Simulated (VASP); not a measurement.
# Fe3SbIr (Pm-3m) in VASP: single point with PBE

Aim: the single point of Fe3SbIr with PBE.

Program: VASP 6.6.1. These are calculated values, not measurements. Logs are shortened: lines on timing, memory, paths and dates and some standing lists are left out, and cuts for length are marked.

### Step 1. The cell of the first run

It takes space group Pm-3m (No. 221, cubic). The conventional cell has a = 4.621 Å, b = 4.621 Å, c = 4.621 Å, α = 90.00°, β = 90.00°, γ = 90.00°. Fe (site symmetry 4/mmm) has 2 Sb at 2.31 Å within 3.1 Å. Ir (site symmetry m-3m) has 12 Fe at 3.27 Å and 8 Sb at 4.00 Å within 4.3 Å. Sb (site symmetry m-3m) has 6 Fe at 2.31 Å within 3.1 Å.

### Step 2. Single point, PBE, collinear spin, ferromagnetic start

Contents of INCAR:

```
ALGO = Normal
EDIFF = 1E-6
ENCUT = 520
GGA = PE
ISIF = 2
ISMEAR = -1
ISPIN = 2
LASPH = T
LCHARG = F
LMAXMIX = 4
LORBIT = 11
LREAL = F
LWAVE = F
MAGMOM = 2.6 2.6 2.6 1 0
NBANDS = 31
NELECT = 39.0
NELM = 150
PREC = Accurate
SIGMA = 0.1
```

Contents of KPOINTS:

```
k-points
0
Gamma
  8 8 8
```

Contents of POSCAR:

```
Fe3SbIr
1.0
    4.6205137900      0.0000000000      0.0000000000
    0.0000000000      4.6205137900      0.0000000000
    0.0000000000      0.0000000000      4.6205137900
Fe Ir Sb
3 1 1
Direct
    0.0000000000      0.5000000000      0.5000000000
    0.5000000000      0.5000000000      0.0000000000
    0.5000000000      0.0000000000      0.5000000000
    0.0000000000      0.0000000000      0.0000000000
    0.5000000000      0.5000000000      0.5000000000
```

Potentials or basis: VASP PAW PBE potentials, release 64 (Fe, Ir, Sb).

On the command line:

```bash
$ cat potpaw_PBE.64/Fe/POTCAR potpaw_PBE.64/Ir/POTCAR potpaw_PBE.64/Sb/POTCAR > POTCAR
$ mpirun -np 1 vasp_std > vasp.out
```

OUTCAR:

```text
EDIFF = 1E-6
   ENCUT = 520
   GGA = PE
   ISIF = 2
   ISMEAR = -1
   ISPIN = 2
   LASPH = T
   LORBIT = 11
   LREAL = F
   NELECT = 39.0
   NELM = 150
   PREC = Accurate

 ion  position               nearest neighbor table
   1  0.000  0.500  0.500-   5 2.31   5 2.31   4 3.27   4 3.27   4 3.27   4 3.27
   2  0.500  0.500  0.000-   5 2.31   5 2.31   4 3.27   4 3.27   4 3.27   4 3.27
   3  0.500  0.000  0.500-   5 2.31   5 2.31   4 3.27   4 3.27   4 3.27   4 3.27
   4  0.000  0.000  0.000-   1 3.27   2 3.27   3 3.27   1 3.27   3 3.27   1 3.27   2 3.27   1 3.27
                             2 3.27   3 3.27   3 3.27   2 3.27
   5  0.500  0.500  0.500-   1 2.31   2 2.31   3 2.31   2 2.31   3 2.31   1 2.31

  LATTYP: Found a simple cubic cell.
 ALAT       =     4.6205137900

  Lattice vectors:

 A1 = (   4.6205137900,   0.0000000000,   0.0000000000)
 A2 = (   0.0000000000,   4.6205137900,   0.0000000000)
 A3 = (   0.0000000000,   0.0000000000,   4.6205137900)

Analysis of symmetry for initial positions (statically):
=====================================================================
 Subroutine PRICEL returns:
 Original cell was already a primitive cell.

 Routine SETGRP: Setting up the symmetry group for a
 simple cubic supercell.

 Subroutine GETGRP returns: Found 48 space group operations
 (whereof 48 operations were pure point group operations)
 out of a pool of 48 trial point group operations.

The static configuration has the point symmetry O_h .

Analysis of symmetry for dynamics (positions and initial velocities):
=====================================================================
 Subroutine PRICEL returns:
 Original cell was already a primitive cell.

 Routine SETGRP: Setting up the symmetry group for a
 simple cubic supercell.

 Subroutine GETGRP returns: Found 48 space group operations
 (whereof 48 operations were pure point group operations)
 out of a pool of 48 trial point group operations.

The dynamic configuration has the point symmetry O_h .

Analysis of structural, dynamic, and magnetic symmetry:
=====================================================================
 Subroutine PRICEL returns:
 Original cell was already a primitive cell.

 Routine SETGRP: Setting up the symmetry group for a
 simple cubic supercell.

 Subroutine GETGRP returns: Found 48 space group operations
 (whereof 48 operations were pure point group operations)
 out of a pool of 48 trial point group operations.

The overall configuration has the point symmetry O_h .

 Subroutine INISYM returns: Found 48 space group operations
[... 128 lines left out ...]
   GGA     = PE    functional components
   LHFCALC =     F    Hartree Fock is set to
   AEXX    =    0.0000 exact exchange contribution
   IVDW    =     0    specifies the selected vdW correction
   LEPSILON=     F    determine dielectric tensor
   LRPA    =     F    only Hartree local field effects (RPA)
 spin polarized calculation
  energy-cutoff  :      520.00
  volume of cell :       98.64
 maximum number of plane-waves:      2680
 NGX is ok and might be reduce to    36
   NGX = 17   NGY = 17   NGZ = 17

 number of electron      38.9999984 magnetization       8.1095154

 Free energy of the ion-electron system (eV)
  ---------------------------------------------------
  ext. energy  EPLUGINS =         0.00000000
  ---------------------------------------------------
  free energy    TOTEN  =       -24.72251963 eV

  energy without entropy =      -24.49132943  energy(sigma->0) =      -24.60692453

 E-fermi :   4.8048     XC(G=0): -10.8992

 val. band max:        4.7967246587   @ k =   0.3750   0.2500   0.0000
 cond. band min:       4.8089820099   @ k =   0.3750   0.2500   0.2500
 fundamental gap:      0.0122573512
 Fermi energy:         4.8047770817

 spin component 1

 k-point     1 :       0.0000    0.0000    0.0000
  band No.  band energies     occupation
      1      -7.1463      1.00000
      2       0.0367      1.00000
      3       1.4137      1.00000
      4       1.4137      1.00000
      5       1.4137      1.00000
      6       1.4238      1.00000
[... 805 lines left out ...]
     30      11.2790      0.00000
     31      11.6718      0.00000

 [... further k-points ...]

 spin component 2

 k-point     1 :       0.0000    0.0000    0.0000
  band No.  band energies     occupation
      1      -7.0182      1.00000
      2       0.4889      1.00000
      3       1.9076      1.00000
      4       1.9076      1.00000
      5       1.9076      1.00000
      6       2.5245      1.00000
[... 805 lines left out ...]
     30      11.7456      0.00000
     31      12.1399      0.00000

 [... further k-points ...]
[... 5 lines left out ...]
  --------------------------------------------------------------------------------------
  -------------------------------------------------------------------------------------
  Total        8.0545805      8.0545805      8.0545805     -0.0000000     -0.0000000      0.0000000
  in kB      130.8225758    130.8225758    130.8225758     -0.0000000     -0.0000000      0.0000000
  external PRESSURE =     130.8225758 kB  Pullay stress =       0.0000000 kB

 VOLUME and BASIS-vectors are now :
 -----------------------------------------------------------------------------
  energy-cutoff  :      520.00
  volume of cell :       98.64
      direct lattice vectors                 reciprocal lattice vectors
     4.620513790  0.000000000  0.000000000     0.216426148  0.000000000  0.000000000
     0.000000000  4.620513790  0.000000000     0.000000000  0.216426148  0.000000000
     0.000000000  0.000000000  4.620513790     0.000000000  0.000000000  0.216426148

 POSITION                                       TOTAL-FORCE (eV/Angst)
 -----------------------------------------------------------------------------------
      0.00000      2.31026      2.31026         0.000000      0.000000      0.000000
      2.31026      2.31026      0.00000         0.000000      0.000000      0.000000
      2.31026      0.00000      2.31026         0.000000      0.000000      0.000000
      0.00000      0.00000      0.00000         0.000000      0.000000      0.000000
      2.31026      2.31026      2.31026         0.000000      0.000000      0.000000
 -----------------------------------------------------------------------------------
    total drift:                                0.000000      0.000000      0.000000

  FREE ENERGIE OF THE ION-ELECTRON SYSTEM (eV)
  ---------------------------------------------------
  free  energy   TOTEN  =       -24.7225196296 eV

  energy  without entropy=      -24.4913294294  energy(sigma->0) =      -24.60692453

 total charge

# of ion       s       p       d       tot
------------------------------------------
    1        0.358   0.369   6.372   7.099
    2        0.358   0.369   6.372   7.099
    3        0.358   0.369   6.372   7.099
    4        0.481   0.214   7.008   7.704
    5        1.143   1.643   0.150   2.937
--------------------------------------------------
tot          2.698   2.965  26.274  31.938

 magnetization (x)

# of ion       s       p       d       tot
------------------------------------------
    1        0.023   0.009   2.440   2.471
    2        0.023   0.009   2.440   2.471
    3        0.023   0.009   2.440   2.471
    4       -0.030  -0.031   0.924   0.863
    5       -0.003  -0.039  -0.014  -0.057
--------------------------------------------------
tot          0.036  -0.045   8.228   8.219
```

stdout:

```text
POSCAR found type information on POSCAR FeIrSb
 POSCAR found :  3 types and       5 ions
 scaLAPACK will be used
 LDA part: xc-table for (Slater+PW92), standard interpolation
 POSCAR, INCAR and KPOINTS ok, starting setup
 FFT: planning ... GRIDC
 FFT: planning ... GRID_SOFT
 FFT: planning ... GRID
 WAVECAR not read
 entering main loop
 the old and the new charge density differ
 old charge density:    38.00000 new   39.00000
    0.176E+01
```

Run time: 3.7 min. Hardware: 1 thread of Intel Xeon Platinum 8259CL at 2.50GHz (Skylake/Cascade Lake), shared host; peak memory 0.35 GiB.

Results:

| Property | Result |
| --- | --- |
| Free energy | -24.7225 eV |
| Net moment | 8.11 μB per cell |
| Site moments | Fe +2.47; Ir +0.86; Sb -0.06 μB |
| Valence electrons inside the program's atomic spheres | Fe 7.10; Ir 7.70; Sb 2.94 |

Levels at points of the mesh, in eV from the Fermi level:
Spin up:
```tsv
k point	band 22	band 23	band 24	band 25	band 26	band 27
(0.00, 0.00, 0.00)	-0.63	-0.63	-0.63	1.33	3.22	3.22
(0.50, 0.00, 0.00)	-0.66	-0.18	-0.18	2.01	2.11	2.69
(0.50, 0.50, 0.00)	-1.07	-0.74	-0.37	0.47	3.59	4.67
(0.50, 0.50, 0.50)	-0.63	-0.63	-0.63	0.85	0.85	0.85
```
Spin down:
```tsv
k point	band 13	band 14	band 15	band 16	band 17	band 18
(0.00, 0.00, 0.00)	-0.61	-0.31	-0.31	0.64	0.64	0.67
(0.50, 0.00, 0.00)	-0.58	-0.57	-0.29	0.02	0.21	0.21
(0.50, 0.50, 0.00)	-0.52	-0.31	-0.31	0.01	0.02	0.02
(0.50, 0.50, 0.50)	-0.60	-0.35	-0.35	-0.35	0.26	0.26
```

Caveat: the cell carries a net charge on a neutralising background, which shifts energy and pressure; the cell is charged against a uniform background, so pressure and absolute levels hang on convention; spin-orbit coupling is left out, which moves the levels of the heavy elements; the run started ferromagnetic, and an antiferromagnetic order may lie lower in energy.
